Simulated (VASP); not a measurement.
Method: PBE GGA, VASP's PBE PAW potentials (set 64) (plane waves; VASP).

VASP ran on this input.

**POSCAR**
```
Zn37O36
1
    4.9323206973    -8.5430314063     0.0000000000
    4.9323206973     8.5430314063     0.0000000000
    0.0000000000     0.0000000000    10.5847754337
Zn O
37 36
Direct
  0.2222220000   0.1111110000   0.2500000000
  0.1111110000   0.2222220000   0.0000000000
  0.2251520000   0.1150880000   0.7480440000
  0.1076480000   0.2211940000   0.4992570000
  0.2222220000   0.4444440000   0.2500000000
  0.1111110000   0.5555560000   0.0000000000
  0.2260270000   0.4436010000   0.7485920000
  0.1111110000   0.5555560000   0.5000000000
  0.2222220000   0.7777780000   0.2500000000
  0.1111110000   0.8888890000   0.0000000000
  0.2222220000   0.7777780000   0.7500000000
  0.1111110000   0.8888890000   0.5000000000
  0.5555560000   0.1111110000   0.2500000000
  0.4444440000   0.2222220000   0.0000000000
  0.5555560000   0.1111110000   0.7500000000
  0.4461120000   0.2185980000   0.4976930000
  0.5555560000   0.4444440000   0.2500000000
  0.4444440000   0.5555560000   0.0000000000
  0.5499300000   0.4401110000   0.7534730000
  0.4398020000   0.5552580000   0.4992950000
  0.5555560000   0.7777780000   0.2500000000
  0.4444440000   0.8888890000   0.0000000000
  0.5555560000   0.7777780000   0.7500000000
  0.4444440000   0.8888890000   0.5000000000
  0.8888890000   0.1111110000   0.2500000000
  0.7777780000   0.2222220000   0.0000000000
  0.8888890000   0.1111110000   0.7500000000
  0.7777780000   0.2222220000   0.5000000000
  0.8888890000   0.4444440000   0.2500000000
  0.7777780000   0.5555560000   0.0000000000
  0.8888890000   0.4444440000   0.7500000000
  0.7777780000   0.5555560000   0.5000000000
  0.8888890000   0.7777780000   0.2500000000
  0.7777780000   0.8888890000   0.0000000000
  0.8888890000   0.7777780000   0.7500000000
  0.7777780000   0.8888890000   0.5000000000
  0.3350620000   0.3360030000   0.5994460000
  0.2201960000   0.1095710000   0.4385070000
  0.1111110000   0.2222220000   0.1910000000
  0.2222220000   0.1111110000   0.9410000000
  0.1104540000   0.2162290000   0.6890080000
  0.2230370000   0.4445880000   0.4365480000
  0.1111110000   0.5555560000   0.1910000000
  0.2222220000   0.4444440000   0.9410000000
  0.1111110000   0.5555560000   0.6910000000
  0.2222220000   0.7777780000   0.4410000000
  0.1111110000   0.8888890000   0.1910000000
  0.2222220000   0.7777780000   0.9410000000
  0.1111110000   0.8888890000   0.6910000000
  0.5555560000   0.1111110000   0.4410000000
  0.4444440000   0.2222220000   0.1910000000
  0.5555560000   0.1111110000   0.9410000000
  0.4437570000   0.2168020000   0.6917010000
  0.5520270000   0.4441260000   0.4382520000
  0.4444440000   0.5555560000   0.1910000000
  0.5555560000   0.4444440000   0.9410000000
  0.4470010000   0.5578400000   0.6929260000
  0.5555560000   0.7777780000   0.4410000000
  0.4444440000   0.8888890000   0.1910000000
  0.5555560000   0.7777780000   0.9410000000
  0.4444440000   0.8888890000   0.6910000000
  0.8888890000   0.1111110000   0.4410000000
  0.7777780000   0.2222220000   0.1910000000
  0.8888890000   0.1111110000   0.9410000000
  0.7777780000   0.2222220000   0.6910000000
  0.8888890000   0.4444440000   0.4410000000
  0.7777780000   0.5555560000   0.1910000000
  0.8888890000   0.4444440000   0.9410000000
  0.7777780000   0.5555560000   0.6910000000
  0.8888890000   0.7777780000   0.4410000000
  0.7777780000   0.8888890000   0.1910000000
  0.8888890000   0.7777780000   0.9410000000
  0.7777780000   0.8888890000   0.6910000000
```

### KPOINTS
```
Automatic mesh
0
Gamma
1 1 1
0 0 0
```

INCAR:
```
# general
SYSTEM   =  Zn37O36
PREC     =  Normal
ENCUT    =  400   # plane-wave cut-off (eV)
LREAL    =  Auto   # projection in real space or not
LASPH    =  T   # aspherical one-centre terms
ISYM     =  0
NELECT   =  662.0

# electronic loop
EDIFF    =  1E-5   # SCF stop (eV)
NELM     =  100   # most electronic steps
NELMIN   =  4
ALGO     =  Fast   # Davidson, then RMM-DIIS
LMAXMIX  =  4   # l cut-off of mixed one-centre charges

# smearing
ISMEAR   =  0
SIGMA    =  0.05   # width (eV)

# functional
GGA      =  PE   # PBE

# ions
IBRION   =  2   # conjugate gradients
NSW      =  60   # most ionic steps
ISIF     =  2   # forces and stress, cell fixed
EDIFFG   =  -0.03

# output
LWAVE    =  T
LCHARG   =  F
```

POTCAR, in this order: Zn O (PBE.64 set). Program: vasp_gam.

Output of the run:

### OSZICAR
```
...
DAV:   1    -0.312885179328E+03    0.14022E+00   -0.97919E+01   796   0.177E+01    0.145E+00
RMM:   2    -0.313033628569E+03   -0.14845E+00   -0.15879E+00   796   0.245E+00    0.680E-01
RMM:   3    -0.313049616246E+03   -0.15988E-01   -0.23391E-01   797   0.945E-01    0.431E-01
RMM:   4    -0.313049754273E+03   -0.13803E-03   -0.24155E-02   809   0.360E-01    0.328E-01
RMM:   5    -0.313048636812E+03    0.11175E-02   -0.62937E-03   796   0.166E-01    0.901E-02
RMM:   6    -0.313048796263E+03   -0.15945E-03   -0.16377E-03   797   0.732E-02    0.723E-02
RMM:   7    -0.313048748628E+03    0.47635E-04   -0.34817E-04   806   0.353E-02    0.221E-02
RMM:   8    -0.313048753770E+03   -0.51411E-05   -0.96386E-05   660   0.149E-02
  52 F= -.31304875E+03 E0= -.31304875E+03  d E =-.393364E-01
       N       E                     dE             d eps       ncg     rms          rms(c)
DAV:   1    -0.312298306066E+03    0.75044E+00   -0.39887E+02   804   0.361E+01    0.305E+00
RMM:   2    -0.312966164623E+03   -0.66786E+00   -0.72313E+00   796   0.543E+00    0.160E+00
RMM:   3    -0.313046352123E+03   -0.80187E-01   -0.11476E+00   797   0.217E+00    0.970E-01
RMM:   4    -0.313047224488E+03   -0.87237E-03   -0.12161E-01   824   0.806E-01    0.747E-01
RMM:   5    -0.313041445287E+03    0.57792E-02   -0.31574E-02   800   0.361E-01    0.219E-01
RMM:   6    -0.313041924537E+03   -0.47925E-03   -0.77869E-03   799   0.156E-01    0.143E-01
RMM:   7    -0.313041729244E+03    0.19529E-03   -0.13290E-03   817   0.681E-02    0.522E-02
RMM:   8    -0.313041726712E+03    0.25319E-05   -0.41239E-04   803   0.333E-02    0.239E-02
RMM:   9    -0.313041731983E+03   -0.52714E-05   -0.74042E-05   595   0.165E-02
  53 F= -.31304173E+03 E0= -.31304173E+03  d E =-.323147E-01
       N       E                     dE             d eps       ncg     rms          rms(c)
DAV:   1    -0.312795636749E+03    0.24609E+00   -0.15359E+02   796   0.224E+01    0.179E+00
RMM:   2    -0.313033391087E+03   -0.23775E+00   -0.25346E+00   796   0.308E+00    0.923E-01
RMM:   3    -0.313057100628E+03   -0.23710E-01   -0.35732E-01   798   0.121E+00    0.533E-01
RMM:   4    -0.313057374918E+03   -0.27429E-03   -0.40455E-02   815   0.454E-01    0.431E-01
RMM:   5    -0.313055633567E+03    0.17414E-02   -0.10903E-02   799   0.215E-01    0.116E-01
RMM:   6    -0.313055773063E+03   -0.13950E-03   -0.21055E-03   803   0.867E-02    0.832E-02
RMM:   7    -0.313055752303E+03    0.20760E-04   -0.46090E-04   824   0.406E-02    0.335E-02
RMM:   8    -0.313055745214E+03    0.70889E-05   -0.10930E-04   710   0.184E-02    0.142E-02
RMM:   9    -0.313055748297E+03   -0.30834E-05   -0.27313E-05   515   0.101E-02
  54 F= -.31305575E+03 E0= -.31305575E+03  d E =-.463310E-01
       N       E                     dE             d eps       ncg     rms          rms(c)
DAV:   1    -0.313013665778E+03    0.42079E-01   -0.46800E+01   804   0.124E+01    0.101E+00
RMM:   2    -0.313083543294E+03   -0.69878E-01   -0.74777E-01   796   0.171E+00    0.497E-01
RMM:   3    -0.313089974653E+03   -0.64314E-02   -0.10275E-01   798   0.657E-01    0.285E-01
RMM:   4    -0.313090115760E+03   -0.14111E-03   -0.11696E-02   808   0.251E-01    0.226E-01
RMM:   5    -0.313089631834E+03    0.48393E-03   -0.27549E-03   796   0.116E-01    0.607E-02
RMM:   6    -0.313089703942E+03   -0.72108E-04   -0.72113E-04   797   0.497E-02    0.483E-02
RMM:   7    -0.313089684325E+03    0.19617E-04   -0.14562E-04   730   0.239E-02    0.156E-02
RMM:   8    -0.313089687053E+03   -0.27278E-05   -0.49030E-05   581   0.104E-02
  55 F= -.31308969E+03 E0= -.31308969E+03  d E =-.339388E-01
       N       E                     dE             d eps       ncg     rms          rms(c)
DAV:   1    -0.312640362604E+03    0.44932E+00   -0.28451E+02   796   0.308E+01    0.258E+00
RMM:   2    -0.313095934477E+03   -0.45557E+00   -0.49371E+00   796   0.457E+00    0.137E+00
RMM:   3    -0.313143871334E+03   -0.47937E-01   -0.74521E-01   799   0.183E+00    0.792E-01
RMM:   4    -0.313144351355E+03   -0.48002E-03   -0.81587E-02   810   0.680E-01    0.618E-01
RMM:   5    -0.313140599573E+03    0.37518E-02   -0.21285E-02   801   0.312E-01    0.166E-01
RMM:   6    -0.313141002656E+03   -0.40308E-03   -0.50490E-03   798   0.131E-01    0.119E-01
RMM:   7    -0.313140878390E+03    0.12427E-03   -0.97906E-04   821   0.595E-02    0.416E-02
RMM:   8    -0.313140878904E+03   -0.51397E-06   -0.28119E-04   782   0.271E-02    0.191E-02
RMM:   9    -0.313140882717E+03   -0.38127E-05   -0.49995E-05   559   0.133E-02
  56 F= -.31314088E+03 E0= -.31314088E+03  d E =-.851344E-01
       N       E                     dE             d eps       ncg     rms          rms(c)
DAV:   1    -0.313049716384E+03    0.91163E-01   -0.55863E+01   808   0.136E+01    0.112E+00
RMM:   2    -0.313137364046E+03   -0.87648E-01   -0.93724E-01   796   0.194E+00    0.553E-01
RMM:   3    -0.313145234618E+03   -0.78706E-02   -0.13033E-01   798   0.753E-01    0.320E-01
RMM:   4    -0.313145484374E+03   -0.24976E-03   -0.15392E-02   809   0.290E-01    0.252E-01
RMM:   5    -0.313144879070E+03    0.60530E-03   -0.34110E-03   796   0.129E-01    0.703E-02
RMM:   6    -0.313144965540E+03   -0.86470E-04   -0.93534E-04   799   0.554E-02    0.543E-02
RMM:   7    -0.313144941975E+03    0.23566E-04   -0.17906E-04   761   0.257E-02    0.197E-02
RMM:   8    -0.313144942543E+03   -0.56800E-06   -0.59704E-05   602   0.122E-02
  57 F= -.31314494E+03 E0= -.31314494E+03  d E =-.891942E-01
       N       E                     dE             d eps       ncg     rms          rms(c)
DAV:   1    -0.313097840950E+03    0.47101E-01   -0.56914E+01   804   0.139E+01    0.104E+00
RMM:   2    -0.313175736464E+03   -0.77896E-01   -0.83383E-01   796   0.186E+00    0.557E-01
RMM:   3    -0.313182010269E+03   -0.62738E-02   -0.11157E-01   798   0.714E-01    0.307E-01
RMM:   4    -0.313182092777E+03   -0.82508E-04   -0.13127E-02   804   0.276E-01    0.252E-01
RMM:   5    -0.313181557306E+03    0.53547E-03   -0.32714E-03   796   0.127E-01    0.689E-02
RMM:   6    -0.313181639341E+03   -0.82034E-04   -0.88331E-04   800   0.542E-02    0.531E-02
RMM:   7    -0.313181618260E+03    0.21080E-04   -0.16130E-04   742   0.246E-02    0.193E-02
RMM:   8    -0.313181618788E+03   -0.52775E-06   -0.62034E-05   616   0.124E-02
  58 F= -.31318162E+03 E0= -.31318162E+03  d E =-.366762E-01
       N       E                     dE             d eps       ncg     rms          rms(c)
DAV:   1    -0.313103029704E+03    0.78589E-01   -0.65592E+01   804   0.149E+01    0.113E+00
RMM:   2    -0.313194815217E+03   -0.91786E-01   -0.98175E-01   796   0.203E+00    0.628E-01
RMM:   3    -0.313202063733E+03   -0.72485E-02   -0.13108E-01   798   0.779E-01    0.339E-01
RMM:   4    -0.313202142130E+03   -0.78397E-04   -0.15576E-02   802   0.303E-01    0.280E-01
RMM:   5    -0.313201521906E+03    0.62022E-03   -0.39232E-03   796   0.139E-01    0.784E-02
RMM:   6    -0.313201617953E+03   -0.96048E-04   -0.10477E-03   800   0.589E-02    0.587E-02
RMM:   7    -0.313201593524E+03    0.24429E-04   -0.19311E-04   759   0.262E-02    0.221E-02
RMM:   8    -0.313201592865E+03    0.65936E-06   -0.71023E-05   650   0.136E-02
  59 F= -.31320159E+03 E0= -.31320159E+03  d E =-.566503E-01
       N       E                     dE             d eps       ncg     rms          rms(c)
DAV:   1    -0.313193418672E+03    0.81749E-02   -0.61782E+00   856   0.457E+00    0.346E-01
RMM:   2    -0.313202143977E+03   -0.87253E-02   -0.92672E-02   796   0.613E-01    0.187E-01
RMM:   3    -0.313202796225E+03   -0.65225E-03   -0.11904E-02   798   0.227E-01    0.100E-01
RMM:   4    -0.313202803111E+03   -0.68859E-05   -0.13396E-03   805   0.851E-02    0.798E-02
RMM:   5    -0.313202755842E+03    0.47269E-04   -0.32256E-04   792   0.416E-02    0.253E-02
RMM:   6    -0.313202765120E+03   -0.92781E-05   -0.95677E-05   709   0.178E-02
  60 F= -.31320277E+03 E0= -.31320277E+03  d E =-.578226E-01
```

File OUTCAR:
```
------------------------ aborting loop because EDIFF is reached ----------------------------------------
  FORCE on cell =-STRESS in cart. coord.  units (eV):
  Direction    XX          YY          ZZ          XY          YZ          ZX
  --------------------------------------------------------------------------------------
  Total       10.8152880      8.0279427     13.7103410     -0.0658034     -0.2284243      0.0831977
  in kB       19.4255677     14.4191578     24.6254336     -0.1181908     -0.4102777      0.1494332
  external PRESSURE =      19.4900530 kB  Pullay stress =       0.0000000 kB
  volume of cell :      892.02
      direct lattice vectors                 reciprocal lattice vectors
     4.932320697 -8.543031406  0.000000000     0.101372159 -0.058527234  0.000000000
     4.932320697  8.543031406  0.000000000     0.101372159  0.058527234  0.000000000
     0.000000000  0.000000000 10.584775434     0.000000000  0.000000000  0.094475316
  FREE ENERGIE OF THE ION-ELECTRON SYSTEM (eV)
  ---------------------------------------------------
  free  energy   TOTEN  =      -313.2027651201 eV

  energy  without entropy=     -313.2027651201  energy(sigma->0) =     -313.20276512
```
(Selected blocks of OUTCAR.)

CONTCAR:
```
Zn37O36
   1.00000000000000
     4.9323206972999998   -8.5430314063000008    0.0000000000000000
     4.9323206972999998    8.5430314063000008    0.0000000000000000
     0.0000000000000000    0.0000000000000000   10.5847754337000008
  Zn              O
    37    36
Direct
     0.2100052470158459    0.0995408301439736    0.2189534517517233
     0.1012158294038180    0.2255454918295291    0.0053345035643191
     0.1912115890235226    0.0856622020875168    0.7855150303512827
     0.1155934306247130    0.2176841087585134    0.4882662570813713
     0.2187739201690816    0.4467581697542917    0.2481171497329029
     0.1092971702994637    0.5583170962260188    0.0027848633062736
     0.2191590595806927    0.4442445737852593    0.7576104053991917
     0.1113232705424111    0.5552139291814805    0.5040871267797354
     0.2222158779958808    0.7766468450526153    0.2556622361323127
     0.1024242156714370    0.8717712531055939    0.0019416100407029
     0.2260550123756759    0.7780780731895413    0.7484469494146251
     0.1122339085539561    0.8906742292246029    0.5011356449965242
     0.5596665204091583    0.1077500358959074    0.2404182833272295
     0.4456905707789634    0.2195695459941289    0.9895402236630951
     0.5533278367233507    0.1131915282279701    0.7536953967387633
     0.4364786968716878    0.2294943666820160    0.4305064825781961
     0.5655534264931493    0.4556062065194468    0.2167327846405226
     0.4411804873189054    0.5667999316732106    0.0046684868859054
     0.5804650727310522    0.4738265594546515    0.7874484381752117
     0.4471919019276971    0.5488869283924408    0.4844250518498177
     0.5576764265262355    0.7813076432994986    0.2526943596237208
     0.4441213365370663    0.8868932836343159    0.9998477112384937
     0.5544820063558251    0.7787812040751807    0.7441146075860570
     0.4454778423008702    0.8941284143054575    0.4978197223780871
     0.8853398128997649    0.1090721773097341    0.2529821791824896
     0.7818240673682717    0.2247125287078992    0.9996909071193969
     0.8866575144408891    0.1113581120159241    0.7445553836432977
     0.7722705168257316    0.2212409447726599    0.4979603993416885
     0.8897319403496816    0.4451170821434530    0.2561364173075795
     0.7943420599316263    0.5645940345263527    0.0018348728930047
     0.8880023420249670    0.4408223506061226    0.7482178746145171
     0.7742748852706253    0.5533711309089347    0.5010789800068034
     0.8875964668569318    0.7779792497808240    0.2588427573789928
     0.7779398578992426    0.8904068643964300    0.9980365532080280
     0.8865430477443146    0.7786609908791920    0.7454426438840785
     0.7765135677336976    0.8898156922453716    0.4986596057344388
     0.3763290456169357    0.2954934724644808    0.6245697655689472
     0.1936824296327756    0.0870130643203171    0.4067959798835217
     0.1052824117660913    0.2256562907906249    0.1914105554588803
     0.2084823980296166    0.1029300126699765    0.9720623814014031
     0.1151816331614322    0.2187354163122279    0.6877457758631870
     0.2192388165781731    0.4450280048222166    0.4383004550053325
     0.1090626166900489    0.5572881828202835    0.1904317721350206
     0.2208397959693568    0.4457146269701861    0.9447017343187173
     0.1115140667114512    0.5544793852313032    0.6929769051945937
     0.2219338774714288    0.7766896350148118    0.4443521237877562
     0.1022821461715702    0.8717048839476514    0.1869667456720159
     0.2236946765303642    0.7771325250327956    0.9362623960230350
     0.1111251050158525    0.8877082052312694    0.6918184188711859
     0.5543470849863993    0.1118741554526245    0.4308448895252214
     0.4442000017304799    0.2209217441951843    0.1939456487184701
     0.5620022736344068    0.1065910525388167    0.9454992631160474
     0.4368927335010602    0.2287602513209977    0.7847026557575861
     0.5796559884658278    0.4721978519663925    0.4043625006486635
     0.4399724862437914    0.5614623542500452    0.1910685622681994
     0.5625817852866835    0.4572926178002792    0.9739951777919599
     0.4460202936660569    0.5494647967129994    0.6916949594344333
     0.5536559406093376    0.7788861819508880    0.4417049132269512
     0.4414473952123351    0.8849695542362979    0.1887144673347450
     0.5570294154793930    0.7799219761929991    0.9333055881008262
     0.4468403178904109    0.8944038242157922    0.6869454885576975
     0.8864019487153836    0.1122116378022417    0.4417159529872157
     0.7824006980919765    0.2259126982487772    0.1885840595524496
     0.8884408487837120    0.1114340178964778    0.9331008000294928
     0.7722989769636389    0.2198690253878470    0.6871257502266238
     0.8895846048394315    0.4449043062054147    0.4447257083226722
     0.7940650958901353    0.5638829501275968    0.1865023844113722
     0.8904149825624379    0.4449575846436438    0.9360169208445431
     0.7772753340298619    0.5543462741374312    0.6915723406212249
     0.8879320881246622    0.7776955310756110    0.4465610382118915
     0.7783901094799277    0.8886186660957602    0.1878199862144059
     0.8872504023649872    0.7797533331909143    0.9333826611073617
     0.7766004385263594    0.8895812999407613    0.6872499222560429
```

### stdout
```
...
RMM:   4    -0.313145484374E+03   -0.24976E-03   -0.15392E-02   809   0.290E-01    0.252E-01
RMM:   5    -0.313144879070E+03    0.60530E-03   -0.34110E-03   796   0.129E-01    0.703E-02
RMM:   6    -0.313144965540E+03   -0.86470E-04   -0.93534E-04   799   0.554E-02    0.543E-02
RMM:   7    -0.313144941975E+03    0.23566E-04   -0.17906E-04   761   0.257E-02    0.197E-02
RMM:   8    -0.313144942543E+03   -0.56800E-06   -0.59704E-05   602   0.122E-02
  57 F= -.31314494E+03 E0= -.31314494E+03  d E =-.891942E-01
 bond charge predicted
       N       E                     dE             d eps       ncg     rms          rms(c)
DAV:   1    -0.313097840950E+03    0.47101E-01   -0.56914E+01   804   0.139E+01    0.104E+00
RMM:   2    -0.313175736464E+03   -0.77896E-01   -0.83383E-01   796   0.186E+00    0.557E-01
RMM:   3    -0.313182010269E+03   -0.62738E-02   -0.11157E-01   798   0.714E-01    0.307E-01
RMM:   4    -0.313182092777E+03   -0.82508E-04   -0.13127E-02   804   0.276E-01    0.252E-01
RMM:   5    -0.313181557306E+03    0.53547E-03   -0.32714E-03   796   0.127E-01    0.689E-02
RMM:   6    -0.313181639341E+03   -0.82034E-04   -0.88331E-04   800   0.542E-02    0.531E-02
RMM:   7    -0.313181618260E+03    0.21080E-04   -0.16130E-04   742   0.246E-02    0.193E-02
RMM:   8    -0.313181618788E+03   -0.52775E-06   -0.62034E-05   616   0.124E-02
  58 F= -.31318162E+03 E0= -.31318162E+03  d E =-.366762E-01
 trial-energy change:   -0.036676  1 .order   -0.035851   -0.043746   -0.027956
 bond charge predicted
       N       E                     dE             d eps       ncg     rms          rms(c)
DAV:   1    -0.313103029704E+03    0.78589E-01   -0.65592E+01   804   0.149E+01    0.113E+00
RMM:   2    -0.313194815217E+03   -0.91786E-01   -0.98175E-01   796   0.203E+00    0.628E-01
RMM:   3    -0.313202063733E+03   -0.72485E-02   -0.13108E-01   798   0.779E-01    0.339E-01
RMM:   4    -0.313202142130E+03   -0.78397E-04   -0.15576E-02   802   0.303E-01    0.280E-01
RMM:   5    -0.313201521906E+03    0.62022E-03   -0.39232E-03   796   0.139E-01    0.784E-02
RMM:   6    -0.313201617953E+03   -0.96048E-04   -0.10477E-03   800   0.589E-02    0.587E-02
RMM:   7    -0.313201593524E+03    0.24429E-04   -0.19311E-04   759   0.262E-02    0.221E-02
RMM:   8    -0.313201592865E+03    0.65936E-06   -0.71023E-05   650   0.136E-02
  59 F= -.31320159E+03 E0= -.31320159E+03  d E =-.566503E-01
 ZBRENT: extrapolating
 bond charge predicted
       N       E                     dE             d eps       ncg     rms          rms(c)
DAV:   1    -0.313193418672E+03    0.81749E-02   -0.61782E+00   856   0.457E+00    0.346E-01
RMM:   2    -0.313202143977E+03   -0.87253E-02   -0.92672E-02   796   0.613E-01    0.187E-01
RMM:   3    -0.313202796225E+03   -0.65225E-03   -0.11904E-02   798   0.227E-01    0.100E-01
RMM:   4    -0.313202803111E+03   -0.68859E-05   -0.13396E-03   805   0.851E-02    0.798E-02
RMM:   5    -0.313202755842E+03    0.47269E-04   -0.32256E-04   792   0.416E-02    0.253E-02
RMM:   6    -0.313202765120E+03   -0.92781E-05   -0.95677E-05   709   0.178E-02
  60 F= -.31320277E+03 E0= -.31320277E+03  d E =-.578226E-01
 writing wavefunctions
```

The run did not converge; its last values are not results.

The run did not end as a converged relaxation. At this cut-off the stress carries a Pulay error, which pulls relaxed volumes low. The cell is charged, with a uniform compensating background. The supercell is sampled at Γ alone, which is coarse: total energies, pressure and levels can be off, energies of defects by several tenths of an eV.

The cell is a supercell with a defect, built from ZnO (wurtzite): Zn_i, charge -2. The run is not spin-polarised, so no state with unpaired spins was tried.
